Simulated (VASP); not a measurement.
Level of theory: PBEsol GGA, VASP's PBE PAW potentials (set 64) (plane waves; VASP).

Input for VASP

**INCAR**
```
SYSTEM = CdAs2
PREC = Accurate; ENCUT = 400; LREAL = .FALSE.
LASPH = .TRUE.
EDIFF = 1E-6; NELM = 100; ALGO = Normal
LMAXMIX = 4
ISMEAR = 0; SIGMA = 0.05
GGA = PS
IBRION = 2; NSW = 60; ISIF = 3
EDIFFG = -0.02
LWAVE = .FALSE.; LCHARG = .FALSE.
```

File KPOINTS:
```
Automatic mesh
0
Gamma
5 5 5
0 0 0
```

### POSCAR
```
CdAs2
1
   -3.9822909575     3.9822909575     2.3298610880
    3.9822909575    -3.9822909575     2.3298610880
    3.9822909575     3.9822909575    -2.3298610880
Cd As
2 4
Direct
  0.7500000000   0.2500000000   0.5000000000
  0.0000000000   0.0000000000   0.0000000000
  0.3750000000   0.5668842188   0.6918842188
  0.3168842188   0.1250000000   0.6918842188
  0.8750000000   0.6831157812   0.3081157812
  0.4331157812   0.6250000000   0.3081157812
```

POTCAR, in this order: Cd As (PBE.64 set). Program: vasp_std.

The resulting files:

File OSZICAR:
```
       N       E                     dE             d eps       ncg     rms          rms(c)
DAV:   1     0.234594999222E+03    0.23459E+03   -0.17637E+04   936   0.122E+03
DAV:   2    -0.944048086185E+01   -0.24404E+03   -0.23894E+03  1038   0.304E+02
DAV:   3    -0.236984305478E+02   -0.14258E+02   -0.14143E+02  1122   0.728E+01
DAV:   4    -0.238920045882E+02   -0.19357E+00   -0.19327E+00  1182   0.724E+00
DAV:   5    -0.238939917461E+02   -0.19872E-02   -0.19866E-02  1194   0.758E-01    0.794E+00
DAV:   6    -0.231565604538E+02    0.73743E+00   -0.19776E+00  1170   0.150E+01    0.627E+00
DAV:   7    -0.230903513849E+02    0.66209E-01   -0.64859E-01  1114   0.447E+00    0.281E+00
DAV:   8    -0.230840415238E+02    0.63099E-02   -0.80935E-02  1028   0.328E+00    0.463E-01
DAV:   9    -0.230825585325E+02    0.14830E-02   -0.14764E-02  1124   0.149E+00    0.873E-02
DAV:  10    -0.230823480710E+02    0.21046E-03   -0.11962E-03  1098   0.359E-01    0.441E-02
DAV:  11    -0.230823693765E+02   -0.21305E-04   -0.74365E-04  1244   0.235E-01    0.277E-02
DAV:  12    -0.230823506063E+02    0.18770E-04   -0.19686E-04  1088   0.136E-01    0.843E-03
DAV:  13    -0.230823519665E+02   -0.13602E-05   -0.10942E-05  1038   0.215E-02    0.314E-03
DAV:  14    -0.230823517937E+02    0.17272E-06   -0.10473E-06   606   0.845E-03
   1 F= -.23082352E+02 E0= -.23082352E+02  d E =-.230824E+02
       N       E                     dE             d eps       ncg     rms          rms(c)
DAV:   1    -0.230861508086E+02   -0.37988E-02   -0.94488E-02  1034   0.295E+00    0.449E-01
DAV:   2    -0.230829754205E+02    0.31754E-02   -0.10593E-02  1096   0.130E+00    0.143E-01
DAV:   3    -0.230826568604E+02    0.31856E-03   -0.11265E-03  1040   0.272E-01    0.126E-01
DAV:   4    -0.230825996434E+02    0.57217E-04   -0.24190E-04  1088   0.137E-01    0.252E-02
DAV:   5    -0.230825897847E+02    0.98587E-05   -0.41261E-05  1020   0.787E-02    0.859E-03
DAV:   6    -0.230825898650E+02   -0.80331E-07   -0.10031E-05  1088   0.221E-02    0.269E-03
DAV:   7    -0.230825901219E+02   -0.25685E-06   -0.91563E-07   496   0.726E-03
   2 F= -.23082590E+02 E0= -.23082590E+02  d E =-.238328E-03
       N       E                     dE             d eps       ncg     rms          rms(c)
DAV:   1    -0.230829401283E+02   -0.35026E-03   -0.79035E-03  1034   0.856E-01    0.132E-01
DAV:   2    -0.230826770362E+02    0.26309E-03   -0.88436E-04  1096   0.378E-01    0.417E-02
DAV:   3    -0.230826486148E+02    0.28421E-04   -0.94022E-05  1044   0.789E-02    0.368E-02
DAV:   4    -0.230826396430E+02    0.89717E-05   -0.19731E-05  1088   0.387E-02    0.696E-03
DAV:   5    -0.230826386938E+02    0.94926E-06   -0.31619E-06   822   0.217E-02
   3 F= -.23082639E+02 E0= -.23082639E+02  d E =-.286900E-03
```

### OUTCAR
```
------------------------ aborting loop because EDIFF is reached ----------------------------------------
  FORCE on cell =-STRESS in cart. coord.  units (eV):
  Direction    XX          YY          ZZ          XY          YZ          ZX
  --------------------------------------------------------------------------------------
  Total        0.0077222      0.0077222      0.1079686      0.0000000      0.0000000      0.0000000
  in kB        0.0839029      0.0839029      1.1731017      0.0000000      0.0000000      0.0000000
  external PRESSURE =       0.4469692 kB  Pullay stress =       0.0000000 kB
  volume of cell :      147.46
      direct lattice vectors                 reciprocal lattice vectors
    -3.977966396  3.977966396  2.329648232     0.000000000  0.125692364  0.214624677
     3.977966396 -3.977966396  2.329648232     0.125692364  0.000000000  0.214624677
     3.977966396  3.977966396 -2.329648232     0.125692364  0.125692364  0.000000000
  FREE ENERGIE OF THE ION-ELECTRON SYSTEM (eV)
  ---------------------------------------------------
  free  energy   TOTEN  =       -23.0826386938 eV

  energy  without entropy=      -23.0826386938  energy(sigma->0) =      -23.08263869

 reached required accuracy - stopping structural energy minimisation
```
(Selected blocks of OUTCAR.)

**CONTCAR**
```
CdAs2
   1.00000000000000
    -3.9779663957539149    3.9779663957539149    2.3296482317556162
     3.9779663957539149   -3.9779663957539149    2.3296482317556162
     3.9779663957539149    3.9779663957539149   -2.3296482317556162
  Cd              As
     2     4
Direct
     0.7500000000000000    0.2500000000000000    0.5000000000000000
     0.0000000000000000    0.0000000000000000    0.0000000000000000
     0.3750000000000000    0.5667395443835465    0.6917395443835465
     0.3167395443835464    0.1250000000000000    0.6917395443835465
     0.8750000000000000    0.6832604556164535    0.3082604556164536
     0.4332604556164536    0.6250000000000000    0.3082604556164536
```

The structure comes from a computed database's CdAs2 entry (I4_122); how it stands against other phases isn't given here. This run relaxes it. Symmetry was kept, so distortions that lower it aren't found. The start is the result of an earlier pass.
